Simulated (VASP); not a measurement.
Consider the following.

```yaml
crystal:
  lattice:
    - [3.83132, 0.00000, 0.00000]
    - [-1.91566, 3.31802, 0.00000]
    - [0.00000, 0.00000, 6.33262]
  atoms:
    - { symbol: Si, position: [0.33333, 0.66667, 0.06301] }
    - { symbol: Si, position: [0.66667, 0.33333, 0.93699] }
    - { symbol: Si, position: [0.66667, 0.33333, 0.56301] }
    - { symbol: Si, position: [0.33333, 0.66667, 0.43699] }
```

Computed with PBE GGA, VASP's PBE PAW potentials (set 64) (plane waves; VASP). Settings: PREC = Normal, 350 eV cut-off, 4×4×2 Γ-centred mesh, Gaussian smearing of 0.010 eV, potentials Si_GW.

**Question.** Which forces act on the atoms, in eV/Å?

**Answer.** 
```
atom     Fx     Fy      Fz
----  -----  -----  ------
Si1   0.000  0.000  -0.075
Si2   0.000  0.000   0.075
Si3   0.000  0.000  -0.075
Si4   0.000  0.000   0.075
```

**Question.** Give the stress tensor in GPa (positive for a compressed cell).

**Answer.** 
```
2.25  0.00  0.00
0.00  2.25  0.00
0.00  0.00  0.96
```
The pressure is its mean diagonal, 1.82 GPa.

The structure comes from a computed database's Si entry (P6_3/mmc); how it stands against other phases isn't given here. The cell was not relaxed at this level. The k-mesh is coarse (spacing up to 0.50 per Å, 2π included), so the numbers may not be converged in it.
